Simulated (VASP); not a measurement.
# YSb (zincblende type (invented)) (R3m) in VASP: relaxation of the atoms with PBE

Aim: the relaxation of the atoms of YSb (zincblende type (invented)) with PBE.

Everything below comes from runs of VASP 6.6.1. Logs are shortened: lines on timing, memory, paths and dates and some standing lists are left out, and cuts for length are marked.

### 1 The cell of the first run

It takes space group R3m (No. 160, trigonal). Conventional cell: a = 4.889 Å, b = 4.889 Å, c = 12.157 Å, α = 90.00°, β = 90.00°, γ = 120.00°. Y (site symmetry 3m) has 4 Sb at 3.00 to 3.04 Å within 3.9 Å. Sb (site symmetry 3m) has 4 Y at 3.00 to 3.04 Å within 3.9 Å.

### 2 Relaxation of the atoms, PBE (strain trig of +0.005)

INCAR

```
SYSTEM = YSb
  ALGO = Normal
  EDIFF = 1E-6
  EDIFFG = -0.002
  ENCUT = 520
  GGA = PE
  IBRION = 2
  ISIF = 2
  ISMEAR = 0
  LASPH = .True.
  LCHARG = .False.
  LREAL = .False.
  LWAVE = .False.
  NELM = 100
  NSW = 50
  PREC = Accurate
  SIGMA = 0.01
```

KPOINTS

```
k-points
0
Gamma
  6 6 6
  0 0 0
```

POSCAR

```
YSb
1.0
    0.0347476568      3.4921395104      3.4921395104
    3.4921395104      0.0347476568      3.4921395104
    3.4921395104      3.4921395104      0.0347476568
Y Sb
1 1
Direct
    0.0000000000      0.0000000000      0.0000000000
    0.2500000000      0.2500000000      0.2500000000
```

Potentials or basis: VASP PAW PBE potentials, release 64 (Y_sv, Sb).

Run with:

```console
cat potpaw_PBE.64/Y_sv/POTCAR potpaw_PBE.64/Sb/POTCAR > POTCAR
mpirun -np 1 vasp_std > vasp.out
```

OUTCAR:

```text
SYSTEM = YSb
   EDIFF = 1E-6
   EDIFFG = -0.002
   ENCUT = 520
   GGA = PE
   IBRION = 2
   ISIF = 2
   ISMEAR = 0
   LASPH = .True.
   LREAL = .False.
   NELM = 100
   NSW = 50
   PREC = Accurate

 ion  position               nearest neighbor table
   1  0.000  0.000  0.000-   2 3.00   2 3.00   2 3.00   2 3.04
   2  0.250  0.250  0.250-   1 3.00   1 3.00   1 3.00   1 3.04

  LATTYP: Found a trigonal (rhomboedric) cell.
 ALAT       =     4.9387532961
 COS(alpha) =     0.5099250056

  Lattice vectors:

 A1 = (   0.0347476568,   3.4921395104,   3.4921395104)
 A2 = (   3.4921395104,   0.0347476568,   3.4921395104)
 A3 = (   3.4921395104,   3.4921395104,   0.0347476568)

Analysis of symmetry for initial positions (statically):
=====================================================================
 Subroutine PRICEL returns:
 Original cell was already a primitive cell.

 Routine SETGRP: Setting up the symmetry group for a
 trigonal (rhombohedral) supercell.

 Subroutine GETGRP returns: Found  6 space group operations
 (whereof  6 operations were pure point group operations)
 out of a pool of 12 trial point group operations.

The static configuration has the point symmetry C_3v.

Analysis of symmetry for dynamics (positions and initial velocities):
=====================================================================
 Subroutine PRICEL returns:
 Original cell was already a primitive cell.

 Routine SETGRP: Setting up the symmetry group for a
 trigonal (rhombohedral) supercell.

 Subroutine GETGRP returns: Found  6 space group operations
 (whereof  6 operations were pure point group operations)
 out of a pool of 12 trial point group operations.

The dynamic configuration has the point symmetry C_3v.

 Subroutine INISYM returns: Found  6 space group operations
 (whereof  6 operations are pure point group operations),
 and found     1 'primitive' translations

----------------------------------------------------------------------------------------

                                     Primitive cell

  volume of cell :      83.9023

  direct lattice vectors                    reciprocal lattice vectors
     0.034747657  3.492139510  3.492139510    -0.145333612  0.143901754  0.143901754
     3.492139510  0.034747657  3.492139510     0.143901754 -0.145333612  0.143901754
     3.492139510  3.492139510  0.034747657     0.143901754  0.143901754 -0.145333612

  length of vectors
     4.938753296  4.938753296  4.938753296     0.250074566  0.250074566  0.250074566

  position of ions in fractional coordinates (direct lattice)
     0.000000000  0.000000000  0.000000000
     0.250000000  0.250000000  0.250000000

  ion indices of the primitive-cell ions
   primitive index   ion index
                 1           1
                 2           2

----------------------------------------------------------------------------------------

 KPOINTS: k-points

Automatic generation of k-mesh.
 Grid dimensions read from file:
 generate k-points for:    6    6    6

 Generating k-lattice:

  Cartesian coordinates                     Fractional coordinates (reciprocal lattice)
    -0.024222269  0.023983626  0.023983626     0.166666667 -0.000000000 -0.000000000
     0.023983626 -0.024222269  0.023983626    -0.000000000  0.166666667 -0.000000000
     0.023983626  0.023983626 -0.024222269    -0.000000000 -0.000000000  0.166666667

  Length of vectors
     0.041679094  0.041679094  0.041679094

  Shift w.r.t. Gamma in fractional coordinates (k-lattice)
     0.000000000  0.000000000  0.000000000

 Subroutine IBZKPT returns following result:
 ===========================================

 Found     32 irreducible k-points:

 Following reciprocal coordinates:
            Coordinates               Weight
  0.000000  0.000000  0.000000      1.000000
  0.166667 -0.000000 -0.000000      6.000000
  0.333333 -0.000000 -0.000000      6.000000
  0.500000  0.000000 -0.000000      3.000000
  0.166667  0.166667 -0.000000      6.000000
  0.333333  0.166667 -0.000000     12.000000
[... 16 lines left out ...]
  0.500000  0.500000  0.166667      6.000000
 -0.333333  0.500000  0.166667     12.000000
 [... further k-points ...]
   k-points           NKPTS =     32   k-points in BZ     NKDIM =     32   number of bands    NBANDS=     12
   number of dos      NEDOS =    301   number of ions     NIONS =      2
   total plane-waves  NPLWV =  64000
   dimension x,y,z NGX =    40 NGY =   40 NGZ =   40
   dimension x,y,z NGXF=    80 NGYF=   80 NGZF=   80
   ions per type =               1   1
   NGX,Y,Z   is equivalent  to a cutoff of  13.46, 13.46, 13.46 a.u.
   NGXF,Y,Z  is equivalent  to a cutoff of  26.93, 26.93, 26.93 a.u.
 SYSTEM =  YSb
   PREC   = accura    normal or accurate (medium, high low for compatibility)
   ISTART =      0    job   : 0-new  1-cont  2-samecut
   ICHARG =      2    charge: 1-file 2-atom 10-const
   ISPIN  =      1    spin polarized calculation?
   LNONCOLLINEAR =      F non collinear calculations
   LSORBIT =      F    spin-orbit coupling
   LASPH  =      T    aspherical Exc in radial PAW
   ENCUT  =  520.0 eV  38.22 Ry    6.18 a.u.   9.18  9.18  9.18*2*pi/ulx,y,z
   NELM   =    100;   NELMIN=  2; NELMDL= -5     # of ELM steps
   EDIFF  = 0.1E-05   stopping-criterion for ELM
   LREAL  =      F    real-space projection
   EDIFFG = -.2E-02   stopping-criterion for IOM
   NSW    =     50    number of steps for IOM
   IBRION =      2    ionic relax: 0-MD 1-quasi-New 2-CG
   NFREE  =      1    steps in history (QN), initial steepest desc. (CG)
   ISIF   =      2    stress and relaxation
   ISYM   =      2    0-nonsym 1-usesym 2-fastsym
   POTIM  = 0.5000    time-step for ionic-motion
   TEBEG  =    0.0;   TEEND  =   0.0 temperature during run
   PSTRESS=    0.0 pullay stress
   NELECT =      16.0000    total number of electrons
   NUPDOWN=      -1.0000    fix difference up-down
   EMIN   =  10.00;   EMAX   =-10.00  energy-range for DOS
   EFERMI =   0.00;   METHOD = LEGACY
   ISMEAR =     0;   SIGMA  =   0.01  broadening in eV -4-tet -1-fermi 0-gaus
   EFERMI_NEDOS =   21; number of points for ismear=-14 and -15
   IALGO  =     38    algorithm
   IMIX   =      4    mixing-type and parameters
     AMIX     =   0.40;   BMIX     =  1.00
     AMIX_MAG =   1.60;   BMIX_MAG =  1.00
  volume/ion in A,a.u.               =      41.95       283.10
  Fermi-wavevector in a.u.,A,eV,Ry     =   0.942302  1.780693 12.081063  0.887933
  Thomas-Fermi vector in A             =   2.069898
   LORBIT       =      0    0 simple, 1 ext, 2 COOP (PROOUT), +10 PAW based schemes
   GGA     = PE    functional components
   LHFCALC =     F    Hartree Fock is set to
   AEXX    =    0.0000 exact exchange contribution
   IVDW    =     0    specifies the selected vdW correction
   LEPSILON=     F    determine dielectric tensor
   LRPA    =     F    only Hartree local field effects (RPA)
 conjugate gradient relaxation of ions
 non-spin polarized calculation
 Gauss-broadening in eV      SIGMA  =   0.01
  energy-cutoff  :      520.00
  volume of cell :       83.90
 maximum number of plane-waves:      2277
 NGX is ok and might be reduce to    40
   NGX = 19   NGY = 19   NGZ = 19

--------------------------------------- Ionic step        1  -------------------------------------------

 number of electron      16.0000000 magnetization

 Free energy of the ion-electron system (eV)
  ---------------------------------------------------
  ext. energy  EPLUGINS =         0.00000000
  ---------------------------------------------------
  free energy    TOTEN  =       -11.82779510 eV

  energy without entropy =      -11.82779510  energy(sigma->0) =      -11.82779510

------------------------ aborting loop because EDIFF is reached ----------------------------------------

  FORCE on cell =-STRESS in cart. coord.  units (eV):
  Direction    XX          YY          ZZ          XY          YZ          ZX
  --------------------------------------------------------------------------------------
  -------------------------------------------------------------------------------------
  Total        0.0486453      0.0486453      0.0486453     -0.1473764     -0.1473764     -0.1473764
  in kB        0.9289186      0.9289186      0.9289186     -2.8142613     -2.8142613     -2.8142613
  external PRESSURE =       0.9289186 kB  Pullay stress =       0.0000000 kB

 VOLUME and BASIS-vectors are now :
 -----------------------------------------------------------------------------
  energy-cutoff  :      520.00
  volume of cell :       83.90
      direct lattice vectors                 reciprocal lattice vectors
     0.034747657  3.492139510  3.492139510    -0.145333612  0.143901754  0.143901754
     3.492139510  0.034747657  3.492139510     0.143901754 -0.145333612  0.143901754
     3.492139510  3.492139510  0.034747657     0.143901754  0.143901754 -0.145333612
[... 73 lines left out ...]
 POSITION                                       TOTAL-FORCE (eV/Angst)
 -----------------------------------------------------------------------------------
      0.00735      0.00735      0.00735         0.003457      0.003457      0.003457
      1.74740      1.74740      1.74740        -0.003457     -0.003457     -0.003457
 -----------------------------------------------------------------------------------
    total drift:                               -0.000020     -0.000020     -0.000020

  FREE ENERGIE OF THE ION-ELECTRON SYSTEM (eV)
  ---------------------------------------------------
  free  energy   TOTEN  =       -11.8295567115 eV

  energy  without entropy=      -11.8295567115  energy(sigma->0) =      -11.82955671

--------------------------------------- Ionic step        4  -------------------------------------------

 number of electron      16.0000000 magnetization

 Free energy of the ion-electron system (eV)
  ---------------------------------------------------
  ext. energy  EPLUGINS =         0.00000000
  ---------------------------------------------------
  free energy    TOTEN  =       -11.82956100 eV

  energy without entropy =      -11.82956100  energy(sigma->0) =      -11.82956100

 E-fermi :   1.7332     XC(G=0):  -7.9772

 val. band max:        1.6810352817   @ k =   0.5000   0.5000   0.0000
 cond. band min:       3.1048232697   @ k =   0.5000   0.5000   0.0000
 fundamental gap:      1.4237879880
 Fermi energy:         1.7331651732

 k-point     1 :       0.0000    0.0000    0.0000
  band No.  band energies     occupation
      1     -40.7621      2.00000
      2     -20.7200      2.00000
      3     -20.7200      2.00000
      4     -20.7187      2.00000
      5      -6.2374      2.00000
      6       1.0885      2.00000
      7       1.1599      2.00000
      8       1.1599      2.00000
      9       4.3931      0.00000
     10       4.3931      0.00000
     11       4.4540      0.00000
     12       7.7577      0.00000

 k-point     2 :       0.1667   -0.0000   -0.0000
  band No.  band energies     occupation
      1     -40.7619      2.00000
      2     -20.7278      2.00000
      3     -20.7212      2.00000
      4     -20.7199      2.00000
      5      -6.1106      2.00000
      6       0.7318      2.00000
      7       1.1687      2.00000
      8       1.2226      2.00000
      9       4.2966      0.00000
     10       4.3130      0.00000
     11       5.2115      0.00000
     12       6.7077      0.00000
[... 316 lines left out ...]
 k-point    24 :      -0.3333    0.5000    0.1667
  band No.  band energies     occupation
      1     -40.7607      2.00000
      2     -20.7489      2.00000
      3     -20.7335      2.00000
      4     -20.7303      2.00000
      5      -5.5151      2.00000
      6       0.1551      2.00000
      7       1.0216      2.00000
      8       1.5946      2.00000
      9       3.1651      0.00000
     10       4.3054      0.00000
     11       4.8248      0.00000
     12       5.2990      0.00000

 [... further k-points ...]

------------------------ aborting loop because EDIFF is reached ----------------------------------------

  FORCE on cell =-STRESS in cart. coord.  units (eV):
  Direction    XX          YY          ZZ          XY          YZ          ZX
  --------------------------------------------------------------------------------------
  -------------------------------------------------------------------------------------
  Total        0.0322182      0.0322182      0.0322182     -0.0329352     -0.0329352     -0.0329352
  in kB        0.6152301      0.6152301      0.6152301     -0.6289213     -0.6289213     -0.6289213
  external PRESSURE =       0.6152301 kB  Pullay stress =       0.0000000 kB

 VOLUME and BASIS-vectors are now :
 -----------------------------------------------------------------------------
  energy-cutoff  :      520.00
  volume of cell :       83.90
      direct lattice vectors                 reciprocal lattice vectors
     0.034747657  3.492139510  3.492139510    -0.145333612  0.143901754  0.143901754
     3.492139510  0.034747657  3.492139510     0.143901754 -0.145333612  0.143901754
     3.492139510  3.492139510  0.034747657     0.143901754  0.143901754 -0.145333612

 POSITION                                       TOTAL-FORCE (eV/Angst)
 -----------------------------------------------------------------------------------
      0.00770      0.00770      0.00770         0.000390      0.000390      0.000390
      1.74705      1.74705      1.74705        -0.000390     -0.000390     -0.000390
 -----------------------------------------------------------------------------------
    total drift:                                0.000623      0.000623      0.000623

  FREE ENERGIE OF THE ION-ELECTRON SYSTEM (eV)
  ---------------------------------------------------
  free  energy   TOTEN  =       -11.8295610009 eV

  energy  without entropy=      -11.8295610009  energy(sigma->0) =      -11.82956100

 reached required accuracy - stopping structural energy minimisation
```

It took 2.8 min on 1 thread of Intel Xeon 8259CL, shared host; peak memory 0.28 GiB.

Results:

| Quantity | Value |
| --- | --- |
| Free energy | -11.8296 eV |
| Energy gained by relaxing | 0.9 meV/atom |
| Ionic steps | 4 |
| Pressure after relaxing | 0.1 GPa |
| Band gap on the k mesh | 1.42 eV |

The path:
```tsv
step	energy change (eV)	largest force (eV/Å)	pressure (GPa)
1	0.0000	0.1298	0.09
2	-0.0013	0.0700	0.07
3	-0.0018	0.0060	0.06
4	-0.0018	0.0007	0.06
```

Final structure:
```
Y Sb
1.0
     0.03475    3.49214    3.49214
     3.49214    0.03475    3.49214
     3.49214    3.49214    0.03475
Y Sb
1 1
Direct
  0.00110 0.00110 0.00110
  0.24890 0.24890 0.24890
```

Levels at points of the mesh, in eV from the valence-band top:
```
           k point  band 6  band 7  band 8  band 9  band 10  band 11
(0.00, 0.00, 0.00)   -0.59   -0.52   -0.52    2.71     2.71     2.77
(0.50, 0.00, 0.00)   -1.69   -0.34   -0.32    2.74     2.92     2.99
(0.50, 0.50, 0.00)   -1.86   -0.06    0.00    1.42     2.60     3.30
(0.50, 0.50, 0.50)   -1.74   -0.28   -0.28    2.72     2.94     2.94
```

Caveat: the cell differs from its parent crystal (strain trig of +0.005); spin-orbit coupling is left out, which moves the levels of the heavy elements. A k mesh can miss the band edges.
